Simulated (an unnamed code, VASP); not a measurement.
**HfO2: VASP beside the unnamed code**

One calculation is typed for both programs; each brings its own data sets. How far apart do they land? The cell is taken from a series of runs on this material, whose earlier steps may have relaxed, scaled, displaced or heated it; both programs get it as it stands.

Main program and level: unnamed code; plane waves, with VASP 6.6.1 beside it; PBE.

### 1. The structure

The cell holds 3 atoms: 1 Hf and 2 O. Its edges and angles: a = 3.118 Å, b = 3.071 Å, c = 28.700 Å, α = 90.0°, β = 90.0°, γ = 120.5°. Vacuum lies along c.

Coordinates:

```xyz
3
Lattice="3.1181 0.0000 0.0000 -1.5591 2.6464 0.0000 0.0000 0.0000 28.7000" Properties=species:S:1:pos:R:3
Hf    0.0000    1.7606   10.0000
O     1.5591    0.8839   11.1702
O     1.5591    0.8839    8.8298
```

### 2. VASP: zone-centre phonons, PBE, pair 1

Second derivatives magnify differences that forces hide, and they need a tight electronic threshold.

Lines of VASP's logs that name or quote its potential files are left out.

INCAR

```
SYSTEM = HfO2
PREC = Accurate
ENCUT = 600
EDIFF = 1E-08
NELM = 120
ISMEAR = 0
SIGMA = 0.01
LREAL = .FALSE.
ALGO = Normal
GGA = PE
NBANDS = 17
LASPH = .TRUE.
LORBIT = 11
LWAVE = .FALSE.
LCHARG = .FALSE.
ISIF = 2
IBRION = 8
GGA_COMPAT = .FALSE.
EFERMI = MIDGAP
NELMDL = -8
KPAR = 2
```

POSCAR

```
HfO2
1.0
    3.1181450886      0.0000000000      0.0000000000
   -1.5590725443      2.6463850022      0.0000000000
    0.0000000000      0.0000000000     28.7000000000
Hf O
1 2
Direct
    0.3326456588      0.6652913177      0.3484320557
    0.6670105038      0.3340210078      0.3892069864
    0.6670105038      0.3340210078      0.3076571250
```

KPOINTS

```
Automatic mesh
0
Gamma
12 12 1
0 0 0
```

PAW data sets: Hf_pv and O (PBE family, release 64).

Run with:

```console
mpirun -np 2 vasp_std
```

Numbers of over 12 decimals in the logs are rounded to 6 here.

The log of the run:

```text
[banner, memory and clock lines left out]
running    2 mpi-ranks, on    1 nodes
 distrk:  each k-point on    1 cores,    2 groups
 distr:  one band on    1 cores,    1 groups

 POSCAR found type information on POSCAR HfO
 POSCAR found :  2 types and       3 ions
 LDA part: xc-table for (Slater+PW92), standard interpolation
 POSCAR, INCAR and KPOINTS ok, starting setup
 FFT: planning ... GRIDC
 FFT: planning ... GRID_SOFT
 FFT: planning ... GRID
 WAVECAR not read
 entering main loop
       N       E                     dE             d eps       ncg     rms          rms(c)
DAV:   1     0.149150431817E+03    0.14915E+03   -0.10904E+04  1806   0.107E+03
DAV:   2    -0.134355958575E+02   -0.16259E+03   -0.15630E+03  2039   0.225E+02
DAV:   3    -0.332677733212E+02   -0.19832E+02   -0.19769E+02  1871   0.816E+01
DAV:   4    -0.335839199110E+02   -0.31615E+00   -0.31495E+00  2259   0.113E+01
DAV:   5    -0.335870946664E+02   -0.31748E-02   -0.31727E-02  1945   0.109E+00
DAV:   6    -0.335871658496E+02   -0.71183E-04   -0.71158E-04  2190   0.161E-01
DAV:   7    -0.335871684426E+02   -0.25931E-05   -0.25924E-05  2043   0.281E-02
DAV:   8    -0.335871685535E+02   -0.11085E-06   -0.11076E-06  2211   0.565E-03    0.512E+01
DAV:   9    -0.284070181838E+02    0.51802E+01   -0.25789E+01  1641   0.350E+01    0.480E+01
DAV:  10    -0.281842465078E+02    0.22277E+00   -0.18091E+00  1665   0.984E+00    0.314E+01
DAV:  11    -0.281516732358E+02    0.32573E-01   -0.30941E-01  1857   0.483E+00    0.651E+00
DAV:  12    -0.281348083193E+02    0.16865E-01   -0.40972E-02  1696   0.157E+00    0.163E+00
DAV:  13    -0.281346420596E+02    0.16626E-03   -0.32652E-03  2107   0.416E-01    0.520E-01
DAV:  14    -0.281346434993E+02   -0.14396E-05   -0.88102E-05  1994   0.723E-02    0.186E-01
[...]
DAV:  22    -0.281350336124E+02   -0.72989E-05   -0.17327E-07  2079   0.116E-03    0.815E-04
DAV:  23    -0.281350392741E+02   -0.56617E-05   -0.21594E-07  1956   0.113E-03    0.326E-04
DAV:  24    -0.281350408025E+02   -0.15285E-05   -0.16893E-08  1838   0.395E-04    0.291E-04
DAV:  25    -0.281350419224E+02   -0.11199E-05   -0.16467E-08  1706   0.350E-04    0.162E-04
DAV:  26    -0.281350421573E+02   -0.23485E-06   -0.23089E-09  1774   0.161E-04    0.386E-05
DAV:  27    -0.281350422172E+02   -0.59967E-07    0.10171E-10  1261   0.710E-05    0.156E-05
DAV:  28    -0.281350422293E+02   -0.12010E-07    0.32775E-10  1147   0.304E-05    0.157E-05
DAV:  29    -0.281350422383E+02   -0.90627E-08    0.31956E-10  1207   0.292E-05
   1 F= -.28135042E+02 E0= -.28135042E+02  d E =0.000000E+00
 Linear response reoptimize wavefunctions to high precision
DAV:   1    -0.281350422444E+02   -0.60359E-08    0.35881E-10  1401   0.243E-05
DAV:   2    -0.281350422444E+02   -0.76398E-10    0.36856E-10  1084   0.347E-06
 Linear response DOF=           6
 Linear response progress:
  Degree of freedom:   1/  6
       N       E                     dE             d eps       ncg     rms          rms(c)
RMM:   1    -0.216807718843E+00   -0.21681E+00    0.28166E+00  2953   0.102E+01
RMM:   2    -0.209839836651E+00    0.69679E-02   -0.28160E-02  3935   0.118E+00    0.108E+00
RMM:   3    -0.209260627394E+00    0.57921E-03   -0.86038E-04  4745   0.180E-01    0.614E-01
RMM:   4    -0.208495257406E+00    0.76537E-03   -0.18569E-04  5238   0.994E-02    0.188E-01
RMM:   5    -0.208266893945E+00    0.22836E-03   -0.49990E-05  5313   0.325E-02    0.229E-02
RMM:   6    -0.208280956307E+00   -0.14062E-04   -0.19921E-05  5221   0.116E-02    0.209E-02
RMM:   7    -0.208277522711E+00    0.34336E-05   -0.70965E-06  5776   0.306E-03    0.182E-02
RMM:   8    -0.208265451846E+00    0.12071E-04   -0.17624E-06  5115   0.230E-03    0.788E-03
RMM:   9    -0.208268286858E+00   -0.28350E-05   -0.95450E-06  5254   0.825E-04    0.172E-03
RMM:  10    -0.208267903068E+00    0.38379E-06   -0.32529E-06  5754   0.312E-04    0.852E-04
RMM:  11    -0.208267862903E+00    0.40164E-07   -0.14165E-06  5421   0.150E-04    0.243E-05
RMM:  12    -0.208267973934E+00   -0.11103E-06   -0.12229E-06  5596   0.904E-05    0.139E-04
RMM:  13    -0.208267985923E+00   -0.11989E-07   -0.83278E-07  5598   0.640E-05    0.234E-05
RMM:  14    -0.208267993084E+00   -0.71610E-08   -0.75077E-07  5320   0.538E-05    0.443E-05
RMM:  15    -0.208267993584E+00   -0.49997E-09   -0.71878E-07  4941   0.494E-05    0.496E-06
[...]
RMM:   9    -0.207088665936E+00    0.67967E-05   -0.32282E-06  2976   0.132E-03    0.154E-03
RMM:  10    -0.207089039586E+00   -0.37365E-06   -0.22084E-06  3155   0.373E-04    0.297E-04
RMM:  11    -0.207088909019E+00    0.13057E-06   -0.85534E-07  3286   0.191E-04    0.551E-05
RMM:  12    -0.207088918658E+00   -0.96399E-08   -0.59768E-07  3220   0.119E-04    0.245E-05
RMM:  13    -0.207088948124E+00   -0.29465E-07   -0.51973E-07  3232   0.915E-05    0.118E-05
RMM:  14    -0.207088970406E+00   -0.22282E-07   -0.40398E-07  2997   0.860E-05    0.412E-06
RMM:  15    -0.207088972124E+00   -0.17187E-08   -0.32292E-07  2962   0.838E-05    0.851E-06
RMM:  16    -0.207088965625E+00    0.64992E-08   -0.30155E-07  2953   0.730E-05    0.119E-06
RMM:  17    -0.207088964786E+00    0.83957E-09   -0.26843E-07  2922   0.678E-05    0.187E-06
RMM:  18    -0.207088965384E+00   -0.59812E-09   -0.22977E-07  2837   0.671E-05    0.319E-07
[...]
RMM:  21    -0.304284905594E+00    0.15221E-06   -0.84007E-07  2939   0.103E-04    0.940E-06
RMM:  22    -0.304284842652E+00    0.62941E-07   -0.38923E-07  2852   0.792E-05    0.196E-06
RMM:  23    -0.304284885424E+00   -0.42771E-07   -0.48974E-07  2788   0.774E-05    0.117E-06
RMM:  24    -0.304284885460E+00   -0.36619E-10   -0.18005E-07  2735   0.765E-05    0.245E-06
RMM:  25    -0.304284877256E+00    0.82039E-08   -0.23718E-07  2704   0.752E-05    0.427E-07
RMM:  26    -0.304284877456E+00   -0.19917E-09    0.56607E-08  2651   0.751E-05    0.978E-07
 first order change of Fermi-energy   0.19939E-03
 force on displaced ion       1 direction 3 :  -0.000  -0.003 -29.712
 Linear response progress:
  Degree of freedom:   4/  6
       N       E                     dE             d eps       ncg     rms          rms(c)
RMM:   1    -0.360516062635E+00   -0.36052E+00    0.30584E-01  5810   0.384E+00
RMM:   2    -0.357503096844E+00    0.30130E-02   -0.84181E-03  3829   0.628E-01    0.626E-01
RMM:   3    -0.358832300721E+00   -0.13292E-02   -0.73754E-04  3835   0.181E-01    0.375E-01
RMM:   4    -0.361253838307E+00   -0.24215E-02   -0.70843E-04  3781   0.185E-01    0.308E-02
RMM:   5    -0.360925901710E+00    0.32794E-03   -0.41723E-05  4211   0.364E-02    0.211E-02
RMM:   6    -0.360806758646E+00    0.11914E-03   -0.38373E-06  4240   0.130E-02    0.110E-02
RMM:   7    -0.360812575123E+00   -0.58165E-05   -0.59445E-07  4482   0.364E-03    0.669E-03
RMM:   8    -0.360811714980E+00    0.86014E-06   -0.18860E-07  4771   0.106E-03    0.420E-03
RMM:   9    -0.360815042076E+00   -0.33271E-05   -0.20049E-07  4622   0.698E-04    0.146E-03
RMM:  10    -0.360815389768E+00   -0.34769E-06   -0.30962E-07  4738   0.441E-04    0.387E-04
RMM:  11    -0.360814745756E+00    0.64401E-06   -0.40058E-07  4586   0.173E-04    0.576E-05
RMM:  12    -0.360814817210E+00   -0.71454E-07   -0.40583E-07  4955   0.108E-04    0.502E-05
RMM:  13    -0.360814886087E+00   -0.68877E-07   -0.26693E-07  4881   0.922E-05    0.126E-05
RMM:  14    -0.360814906107E+00   -0.20020E-07   -0.23965E-07  4769   0.892E-05    0.350E-06
RMM:  15    -0.360814910261E+00   -0.41548E-08   -0.18150E-07  4358   0.866E-05    0.146E-06
RMM:  16    -0.360814910894E+00   -0.63226E-09   -0.18141E-07  3896   0.862E-05    0.746E-07
RMM:  17    -0.360814911237E+00   -0.34300E-09   -0.17674E-07  3681   0.861E-05    0.102E-07
RMM:  18    -0.360814910796E+00    0.44032E-09   -0.17355E-07  3565   0.860E-05    0.142E-07
RMM:  19    -0.360814910971E+00   -0.17450E-09   -0.17552E-07  3570   0.860E-05    0.936E-08
 first order change of Fermi-energy   0.89982E-04
 force on displaced ion       2 direction 1 :  -2.693   0.048  -0.003
 Linear response progress:
  Degree of freedom:   5/  6
       N       E                     dE             d eps       ncg     rms          rms(c)
RMM:   1    -0.361195494446E+00   -0.36120E+00    0.29302E-01  3334   0.384E+00
RMM:   2    -0.357162117997E+00    0.40334E-02   -0.88537E-03  2228   0.640E-01    0.625E-01
RMM:   3    -0.358508129904E+00   -0.13460E-02   -0.75606E-04  2254   0.180E-01    0.375E-01
RMM:   4    -0.360942888227E+00   -0.24348E-02   -0.69272E-04  2181   0.183E-01    0.302E-02
RMM:   5    -0.360621290572E+00    0.32160E-03   -0.41074E-05  2435   0.359E-02    0.209E-02
RMM:   6    -0.360503636743E+00    0.11765E-03   -0.38856E-06  2449   0.131E-02    0.111E-02
RMM:   7    -0.360499665341E+00    0.39714E-05   -0.44665E-07  2632   0.361E-03    0.988E-03
RMM:   8    -0.360505336517E+00   -0.56712E-05   -0.14281E-07  2581   0.232E-03    0.401E-03
RMM:   9    -0.360506107358E+00   -0.77084E-06   -0.13196E-08  2605   0.107E-03    0.517E-04
RMM:  10    -0.360508502726E+00   -0.23954E-05   -0.13513E-09  2766   0.370E-04    0.468E-04
RMM:  11    -0.360508920507E+00   -0.41778E-06   -0.23514E-08  2732   0.162E-04    0.875E-05
RMM:  12    -0.360508549290E+00    0.37122E-06   -0.19946E-08  2713   0.108E-04    0.460E-05
RMM:  13    -0.360508650503E+00   -0.10121E-06   -0.28473E-09  2788   0.936E-05    0.124E-05
RMM:  14    -0.360508645527E+00    0.49761E-08    0.23674E-08  2808   0.769E-05    0.889E-06
 first order change of Fermi-energy  -0.51688E+00
 force on displaced ion       2 direction 2 :   0.000  -2.744  -0.363
 Linear response progress:
  Degree of freedom:   6/  6
       N       E                     dE             d eps       ncg     rms          rms(c)
RMM:   1    -0.409129147312E+00   -0.40913E+00    0.27411E-01  3230   0.375E+00
RMM:   2    -0.401068305032E+00    0.80608E-02   -0.83883E-03  2178   0.616E-01    0.684E-01
RMM:   3    -0.401599496918E+00   -0.53119E-03   -0.14583E-03  2337   0.222E-01    0.486E-01
RMM:   4    -0.403362214098E+00   -0.17627E-02   -0.24995E-03  2486   0.280E-01    0.132E-01
RMM:   5    -0.402885933220E+00    0.47628E-03   -0.38226E-04  2264   0.115E-01    0.399E-02
RMM:   6    -0.402662841206E+00    0.22309E-03   -0.21627E-05  2515   0.266E-02    0.242E-02
RMM:   7    -0.402523261886E+00    0.13958E-03   -0.26621E-06  2542   0.144E-02    0.925E-03
RMM:   8    -0.402499974089E+00    0.23288E-04   -0.14044E-06  2476   0.411E-03    0.398E-03
RMM:   9    -0.402468880937E+00    0.31093E-04   -0.87748E-07  2566   0.320E-03    0.118E-03
RMM:  10    -0.402442472995E+00    0.26408E-04   -0.29015E-06  2657   0.468E-03    0.228E-03
RMM:  11    -0.402429146982E+00    0.13326E-04   -0.59741E-07  2693   0.189E-03    0.627E-04
RMM:  12    -0.402421415759E+00    0.77312E-05   -0.34229E-07  2732   0.121E-03    0.166E-04
RMM:  13    -0.402419187075E+00    0.22287E-05   -0.70537E-08  2807   0.101E-03    0.403E-04
RMM:  14    -0.402418060384E+00    0.11267E-05   -0.35835E-07  2771   0.435E-04    0.511E-05
RMM:  15    -0.402417135526E+00    0.92486E-06   -0.13448E-06  2812   0.292E-04    0.696E-05
RMM:  16    -0.402416769757E+00    0.36577E-06   -0.12424E-06  2810   0.195E-04    0.655E-05
RMM:  17    -0.402416525038E+00    0.24472E-06   -0.77575E-07  2797   0.198E-04    0.150E-05
RMM:  18    -0.402416463827E+00    0.61211E-07   -0.93374E-07  2734   0.124E-04    0.178E-05
RMM:  19    -0.402416432121E+00    0.31706E-07   -0.59634E-07  2751   0.124E-04    0.244E-06
RMM:  20    -0.402416411529E+00    0.20592E-07   -0.67513E-08  2711   0.972E-05    0.283E-06
RMM:  21    -0.402416401285E+00    0.10244E-07   -0.88798E-08  2671   0.926E-05    0.158E-06
RMM:  22    -0.402416396237E+00    0.50474E-08   -0.85794E-08  2670   0.857E-05    0.463E-07
 first order change of Fermi-energy  -0.23835E+01
 force on displaced ion       2 direction 3 :   0.000  -0.344 -21.133
 Linear response finished
```

Hardware: 2 MPI ranks of Intel Xeon Platinum 8259CL at 2.50GHz (Skylake/Cascade Lake), shared host.

From OUTCAR (step 2):

```text
ion  position               nearest neighbor table
   1  0.333  0.665  0.348-   2 2.12   3 2.12   2 2.14   3 2.14   2 2.14   3 2.14
   2  0.667  0.334  0.389-   1 2.12   1 2.14   1 2.14
   3  0.667  0.334  0.308-   1 2.12   1 2.14   1 2.14

  LATTYP: Found a base centered orthorhombic cell.
 ALAT       =     3.1181450886
 B/A-ratio  =     1.6974097914
 C/A-ratio  =     9.2041900503

 Subroutine GETGRP returns: Found  4 space group operations
 (whereof  2 operations were pure point group operations)

The static configuration has the point symmetry C_1h.
 The point group associated with its full space group is C_2v.

 Found     43 irreducible k-points:

   k-points           NKPTS =     43   k-points in BZ     NKDIM =     43   number of bands    NBANDS=     17

   dimension x,y,z NGX =    28 NGY =   28 NGZ =  240
   dimension x,y,z NGXF=    56 NGYF=   56 NGZF=  480

   ENCUT  =  600.0 eV  44.10 Ry    6.64 a.u.   6.23  6.13 57.32*2*pi/ulx,y,z

   NELECT =      22.0000    total number of electrons

 k-points in reciprocal lattice and weights: Automatic mesh
   0.00000000  0.00000000  0.00000000       0.007
   0.08333333  0.00000000  0.00000000       0.028
   0.16666667  0.00000000  0.00000000       0.028
   0.25000000  0.00000000  0.00000000       0.028
   0.33333333  0.00000000  0.00000000       0.028
   0.41666667  0.00000000  0.00000000       0.028
   0.50000000  0.00000000  0.00000000       0.014
   0.00000000  0.08333333  0.00000000       0.014
   0.08333333  0.08333333  0.00000000       0.028
[...]
0.16666667  0.41666667  0.00000000       0.014
   0.00000000  0.50000000  0.00000000       0.007

 average (electrostatic) potential at core
       1 -47.9872       2 -80.3177       3 -80.3177

  Total        0.2953833      1.2187346     -0.4597245      0.0000000      0.0000000      0.0000000
  in kB        1.9983213      8.2449587     -3.1101191      0.0000000      0.0000000      0.0000000
  external PRESSURE =       2.3777203 kB  Pullay stress =       0.0000000 kB

  energy-cutoff  :      600.00
  volume of cell :      236.83
      direct lattice vectors                 reciprocal lattice vectors
     3.118145089  0.000000000  0.000000000     0.320703486  0.188936984  0.000000000
    -1.559072544  2.646385002  0.000000000     0.000000000  0.377873967  0.000000000
     0.000000000  0.000000000 28.700000000     0.000000000  0.000000000  0.034843206

 POSITION                                       TOTAL-FORCE (eV/Angst)
 -----------------------------------------------------------------------------------
     -0.00000      1.76062     10.00000        -0.000000      0.005509     -0.000000
      1.55907      0.88395     11.17024         0.000000     -0.002754     -0.160644
      1.55907      0.88395      8.82976         0.000000     -0.002754      0.160644
 -----------------------------------------------------------------------------------
    total drift:                                0.000001      0.000515     -0.000123

 Eigenvectors and eigenvalues of the dynamical matrix
 ----------------------------------------------------

   1 f  =   20.463619 THz   128.576708 2PiTHz  682.592844 cm-1    84.630688 meV
             X         Y         Z           dx          dy          dz
     -0.000000  1.760617 10.000000    -0.000000    0.006427   -0.000000
      1.559073  0.883948 11.170241     0.000000   -0.010946   -0.707007
      1.559073  0.883948  8.829759     0.000000   -0.010946    0.707007

   2 f  =   16.363579 THz   102.815398 2PiTHz  545.830237 cm-1    67.674294 meV
             X         Y         Z           dx          dy          dz
     -0.000000  1.760617 10.000000    -0.000000   -0.000000    0.389796
      1.559073  0.883948 11.170241     0.000000   -0.016532   -0.650966
      1.559073  0.883948  8.829759     0.000000    0.016532   -0.650966

   3 f  =   11.171277 THz    70.191204 2PiTHz  372.633694 cm-1    46.200669 meV
             X         Y         Z           dx          dy          dz
     -0.000000  1.760617 10.000000    -0.000000   -0.389712   -0.000000
      1.559073  0.883948 11.170241     0.000000    0.651093   -0.011852
      1.559073  0.883948  8.829759     0.000000    0.651093    0.011852

   4 f  =   11.087973 THz    69.667789 2PiTHz  369.854970 cm-1    45.856151 meV
             X         Y         Z           dx          dy          dz
     -0.000000  1.760617 10.000000     0.389982   -0.000000   -0.000000
      1.559073  0.883948 11.170241    -0.651120    0.000000   -0.000000
      1.559073  0.883948  8.829759    -0.651120    0.000000   -0.000000

   5 f  =    0.000955 THz     0.006003 2PiTHz    0.031867 cm-1     0.003951 meV
             X         Y         Z           dx          dy          dz
     -0.000000  1.760617 10.000000     0.000000   -0.000000    0.920858
      1.559073  0.883948 11.170241     0.000000    0.000143    0.275700
      1.559073  0.883948  8.829759     0.000000   -0.000143    0.275700

   6 f/i=    0.000923 THz     0.005800 2PiTHz    0.030791 cm-1     0.003818 meV
             X         Y         Z           dx          dy          dz
     -0.000000  1.760617 10.000000     0.920822    0.000000   -0.000000
      1.559073  0.883948 11.170241     0.275759    0.000000   -0.000000
      1.559073  0.883948  8.829759     0.275759    0.000000   -0.000000

   7 f/i=    0.002943 THz     0.018494 2PiTHz    0.098184 cm-1     0.012173 meV
             X         Y         Z           dx          dy          dz
     -0.000000  1.760617 10.000000    -0.000000    0.920914    0.000000
      1.559073  0.883948 11.170241    -0.000000    0.275605   -0.000082
      1.559073  0.883948  8.829759    -0.000000    0.275605    0.000082

   8 f/i=    4.688638 THz    29.459580 2PiTHz  156.396124 cm-1    19.390639 meV
             X         Y         Z           dx          dy          dz
     -0.000000  1.760617 10.000000    -0.000000   -0.000000   -0.000000
      1.559073  0.883948 11.170241    -0.707107   -0.000000    0.000000
      1.559073  0.883948  8.829759     0.707107    0.000000    0.000000

   9 f/i=    4.715896 THz    29.630845 2PiTHz  157.305342 cm-1    19.503368 meV
             X         Y         Z           dx          dy          dz
     -0.000000  1.760617 10.000000     0.000000    0.000000    0.008929
      1.559073  0.883948 11.170241    -0.000000    0.706913   -0.015280
      1.559073  0.883948  8.829759     0.000000   -0.706913   -0.015280

 ELASTIC MODULI CONTR FROM IONIC RELAXATION (kBar)
 Direction    XX          YY          ZZ          XY          YZ          ZX
 --------------------------------------------------------------------------------
 XX         -25.6279    -19.2565   -109.6758     -0.0000      0.0000      0.0000
 YY         -19.2565    -32.1726   -110.3802     -0.0000     -0.0000     -0.0000
 ZZ        -109.6758   -110.3802   -513.5570     -0.0000      0.0000      0.0000
 XY          -0.0000     -0.0000     -0.0000     -2.8127      0.0000     -0.0000
 YZ           0.0000     -0.0000      0.0000      0.0000     -0.1837      0.0000
 ZX           0.0000     -0.0000      0.0000     -0.0000      0.0000      0.0000
 --------------------------------------------------------------------------------
```

[end of part 1 of 2]

[Lines on the potential files, build, host, timing and source positions are cut from VASP's logs without a mark.]

[Logs are printed without paths, hosts, clocks, repeated set-up lines and the standing remarks that a program may print on its own settings, such as how far it seeks lower states.]

[Hosts, paths, dates, database ids (printed as entryN), source tags and the programs' standing remarks are cut or masked in the printed files.]

[VASP runs that did not converge can be left out without a line of their own.]
